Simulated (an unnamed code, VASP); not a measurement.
# La2O3 (partly crystallised La2O3): VASP beside the unnamed code, part 2 of 2

Aim: how closely do two programs agree when they are given the same cell, functional and k mesh? Of the first pair: The structure shown is the start of the unnamed-code relaxation below; VASP solves that cell, so the two are compared at the walk's first step.

VASP 6.6.1 and the unnamed code.

So far. Step 3 (VASP: single point, PBE, start cell, pair 1): The run ends at a pressure of -0.29 GPa, with forces up to 0.93 eV/Å.

### 6. VASP: single point, PBE, relaxed cell, pair 2

Level of this step: PBE; plane waves and PAW (La, O) (VASP).

The same cell, functional and mesh now go to VASP, with its own data sets.

Contents of INCAR:

```
SYSTEM = La2O3
PREC = Accurate
ENCUT = 600
EDIFF = 1E-06
NELM = 200
ISMEAR = 0
SIGMA = 0.01
LREAL = Auto
ALGO = Normal
GGA = PE
NBANDS = 496
LASPH = .TRUE.
LORBIT = 11
LWAVE = .FALSE.
LCHARG = .FALSE.
ISIF = 2
GGA_COMPAT = .FALSE.
EFERMI = MIDGAP
LMAXMIX = 6
NCORE = 2
```

Contents of POSCAR:

```
La2O3
1.0
   11.8982630000      0.2691540000     -0.0422540000
    0.2691540000     12.7419700000     -0.5382280000
   -0.0422540000     -0.5382280000     12.4394050000
La O
42 63
Direct
    0.5429300000      0.5745900000      0.7140100000
    0.8499100000      0.2320200000      0.6287100000
    0.0741200000      0.7226000000      0.9823200000
    0.5784600000      0.8360500000      0.5850400000
    0.5675600000      0.0116100000      0.8565400000
    0.8389800000      0.9854300000      0.7042600000
    0.1184900000      0.1991400000      0.4703800000
    0.3582100000      0.2982600000      0.2897200000
    0.5857700000      0.6504100000      0.0085500000
    0.8392400000      0.9252000000      0.0795200000
    0.5773300000      0.3486900000      0.4745400000
    0.5884900000      0.8355900000      0.2722700000
    0.3262000000      0.1021600000      0.6925300000
    0.1105700000      0.9247500000      0.5780500000
    0.3151500000      0.5382300000      0.9159400000
    0.1074800000      0.7522600000      0.2756900000
    0.0792300000      0.0040800000      0.9079600000
    0.0815300000      0.4573200000      0.1021300000
    0.3875300000      0.6079500000      0.2125000000
    0.8694200000      0.0147900000      0.3936600000
    0.8222100000      0.1983800000      0.9908700000
    0.8351000000      0.4693800000      0.9008400000
    0.8378400000      0.4933500000      0.6020700000
    0.6065000000      0.4032800000      0.1252800000
    0.3210300000      0.8045300000      0.7928200000
    0.3090100000      0.3856200000      0.6196200000
    0.6270500000      0.5891100000      0.3850900000
    0.8543500000      0.2984400000      0.3332800000
    0.6031100000      0.1177200000      0.1933100000
    0.8615600000      0.7551300000      0.4904100000
[... 69 atom lines left out ...]
    0.0029800000      0.8586300000      0.4141000000
    0.6941100000      0.3230200000      0.9249000000
    0.7329900000      0.9726800000      0.2474500000
    0.6978600000      0.1367000000      0.6977400000
    0.2016300000      0.3883300000      0.9258700000
    0.2118700000      0.7704700000      0.6084200000
```

Contents of KPOINTS:

```
Automatic mesh
0
Gamma
1 1 1
0 0 0
```

The projector-augmented-wave data sets are La and O (PBE family, release 64).

Launch:

```bash
> mpirun -np 8 vasp_gam
```

The log of the run:

```text
[... set-up lines as in an earlier step ...]
 entering main loop
       N       E                     dE             d eps       ncg     rms          rms(c)
DAV:   1     0.192700752424E+05    0.19270E+05   -0.32185E+05   992   0.343E+03
DAV:   2     0.926961136430E+04   -0.10000E+05   -0.94339E+04  1160   0.890E+02
DAV:   3     0.356746479951E+04   -0.57021E+04   -0.54709E+04  1320   0.421E+02
DAV:   4     0.239212583518E+03   -0.33283E+04   -0.32583E+04  1720   0.291E+02
[...]
DAV:  22    -0.871430508889E+03    0.49378E-05   -0.73845E-05  1696   0.173E-02    0.165E-02
DAV:  23    -0.871430509721E+03   -0.83157E-06   -0.26862E-05  1696   0.131E-02    0.555E-03
DAV:  24    -0.871430509433E+03    0.28813E-06   -0.34497E-06   824   0.728E-03
   1 F= -.87143051E+03 E0= -.87143051E+03  d E =0.000000E+00
```

From OUTCAR (step 6):

```text
  Total       -4.6958722     -4.5980177     -4.4284275     -0.0147264      0.0477450     -0.0233809
  in kB       -3.9986367     -3.9153115     -3.7709017     -0.0125398      0.0406559     -0.0199094
  external PRESSURE =      -3.8949500 kB  Pullay stress =       0.0000000 kB

 POSITION                                       TOTAL-FORCE (eV/Angst)
 -----------------------------------------------------------------------------------
      6.58441      7.08324      8.54966        -0.007245      0.006391      0.003243
     10.14834      2.84676      7.65999         0.001999      0.008908     -0.010690
      1.03488      8.69859     11.82742         0.003657     -0.000747      0.002413
      7.08298     10.49373      6.80312        -0.009510      0.007918      0.002553
      6.71991     -0.16032     10.62462        -0.007772     -0.006817     -0.006689
     10.21788     12.40308      8.19474        -0.001071     -0.009596     -0.002839
      1.44355      2.31616      5.73906         0.001945      0.001767     -0.002924
[...]
5.40582      8.08298     10.41748        -0.000747     -0.004991      0.001574
      5.54352      9.04572      7.70459         0.007581      0.000275      0.001658
      8.87879      5.52492      5.00739        -0.016290      0.002046     -0.004962
     11.18410      1.39633     10.10992         0.002078     -0.003811     -0.001888
     11.62210      7.56943      6.04752        -0.005892      0.007810      0.002017
      5.59229      6.13608      6.49279         0.006233     -0.000890     -0.001963
[...]
-----------------------------------------------------------------------------------
    total drift:                                0.023596      0.005385      0.005029

  FREE ENERGIE OF THE ION-ELECTRON SYSTEM (eV)
  ---------------------------------------------------
  free  energy   TOTEN  =      -871.4305094327 eV

  energy  without entropy=     -871.4305094327  energy(sigma->0) =     -871.43050943

[... 1 part as in an earlier step ...]

[... 2 further parts left out ...]
[key lines of the parts left out:]
E-fermi :   6.9599
```

The run ends at a pressure of -0.39 GPa, with forces up to 0.017 eV/Å.

### 7. Comparison

What differs besides the data sets and the points named for the pairs above, as far as they apply: the cutoff is 420 eV in the unnamed code and 600 eV in VASP (PREC = Accurate, projectors in real space). Total energies have different zeros and are not compared.

Compared:

```
              quantity  unnamed  VASP  difference
        pressure (GPa)    0.00  -0.39       +0.39
gap on the k mesh (eV)   2.983  2.987      -0.004
```

The largest component of a force difference here is 10 meV/Å. A gap on the mesh is an upper bound, since the band edges may lie between its points.

### 8. What came out

| Item | Value |
| --- | --- |
| r.m.s. force difference (single point, PBE, start cell, pair 1) | 1.4 % of the r.m.s. force |
| difference in gap on the k mesh (single point, PBE, relaxed cell, pair 2) | -0.0040 eV |

The r.m.s. force difference is 1.4 % of the r.m.s. force (single point, PBE, start cell, pair 1), within the 3 % picked in this series as the mark of a large difference. Such differences can come from data sets, numerical settings and the points named under the comparisons, not from the functional's error against experiment.

[Lines on the potential files, build, host, timing and source positions are cut from VASP's logs without a mark.]

[Logs are printed without paths, hosts, clocks, repeated set-up lines and the standing remarks that a program may print on its own settings, such as how far it seeks lower states.]

[Hosts, paths, dates, database ids (printed as entryN), source tags and the programs' standing remarks are cut or masked in the printed files.]

[VASP runs that did not converge can be left out without a line of their own.]
